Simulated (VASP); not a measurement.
OSZICAR of a VASP run on IrO₂ (rutile):

### OSZICAR
```
       N       E                     dE             d eps       ncg     rms          rms(c)
DAV:   1     0.473154308623E+03    0.47315E+03   -0.21661E+04  3000   0.168E+03
DAV:   2     0.691496517043E+01   -0.46624E+03   -0.45665E+03  3044   0.477E+02
DAV:   3    -0.507572067688E+02   -0.57672E+02   -0.56348E+02  4480   0.162E+02
DAV:   4    -0.528102614710E+02   -0.20531E+01   -0.20267E+01  3633   0.306E+01
DAV:   5    -0.528750027772E+02   -0.64741E-01   -0.64670E-01  4083   0.544E+00    0.513E+01
DAV:   6    -0.463273320917E+02    0.65477E+01   -0.45965E+01  4514   0.609E+01    0.227E+01
DAV:   7    -0.457007605323E+02    0.62657E+00   -0.58496E+00  4568   0.284E+01    0.151E+01
DAV:   8    -0.455587977096E+02    0.14196E+00   -0.59967E-01  4730   0.868E+00    0.853E-01
DAV:   9    -0.455553285004E+02    0.34692E-02   -0.30311E-02  3627   0.131E+00    0.455E-01
DAV:  10    -0.455533928888E+02    0.19356E-02   -0.67452E-03  4191   0.966E-01    0.145E-01
DAV:  11    -0.455532522939E+02    0.14059E-03   -0.13623E-03  3630   0.264E-01    0.513E-02
DAV:  12    -0.455532470357E+02    0.52582E-05   -0.85167E-05  4681   0.123E-01    0.300E-02
DAV:  13    -0.455532475511E+02   -0.51535E-06   -0.87906E-06  3576   0.233E-02    0.404E-03
DAV:  14    -0.455532475288E+02    0.22209E-07   -0.29839E-07  3081   0.437E-03
   1 F= -.45553248E+02 E0= -.45553408E+02  d E =-.455532E+02
       N       E                     dE             d eps       ncg     rms          rms(c)
DAV:   1    -0.455531668304E+02    0.80721E-04   -0.38402E-02  3024   0.150E+00    0.689E-02
DAV:   2    -0.455532681891E+02   -0.10136E-03   -0.10786E-03  4032   0.283E-01    0.548E-02
DAV:   3    -0.455532641937E+02    0.39954E-05   -0.11529E-05  3884   0.282E-02    0.379E-02
DAV:   4    -0.455532611725E+02    0.30212E-05   -0.12221E-05  3913   0.327E-02    0.343E-03
DAV:   5    -0.455532612987E+02   -0.12614E-06   -0.33929E-06  3376   0.136E-02    0.203E-03
DAV:   6    -0.455532612613E+02    0.37361E-07   -0.72014E-08  2012   0.260E-03
   2 F= -.45553261E+02 E0= -.45553446E+02  d E =-.137325E-04
       N       E                     dE             d eps       ncg     rms          rms(c)
DAV:   1    -0.455532685361E+02   -0.72375E-05   -0.76266E-03  3025   0.670E-01    0.306E-02
DAV:   2    -0.455532883981E+02   -0.19862E-04   -0.21286E-04  4007   0.126E-01    0.244E-02
DAV:   3    -0.455532876002E+02    0.79791E-06   -0.22731E-06  3852   0.125E-02    0.169E-02
DAV:   4    -0.455532870027E+02    0.59745E-06   -0.23903E-06  3879   0.145E-02    0.150E-03
DAV:   5    -0.455532870321E+02   -0.29369E-07   -0.66300E-07  2924   0.602E-03
   3 F= -.45553287E+02 E0= -.45553461E+02  d E =-.395033E-04
```

Problem. Which electronic solver shows in the log?

Solution. It is blocked Davidson (ALGO = Normal, or the opening steps of other solvers). The INCAR had ALGO = Normal.

Problem. Can the final energy be trusted as converged?

Solution. The run converged. It stopped with EDIFF = 1E-7, NELM = 100, NSW = 30 and EDIFFG = -0.01 after 3 ionic steps (PBEsol GGA, plane waves, VASP's PBE PAW potentials (set 64)).

The compound is IrO2 in the rutile structure. This run relaxes it. Symmetry was kept, so distortions that lower it aren't found.
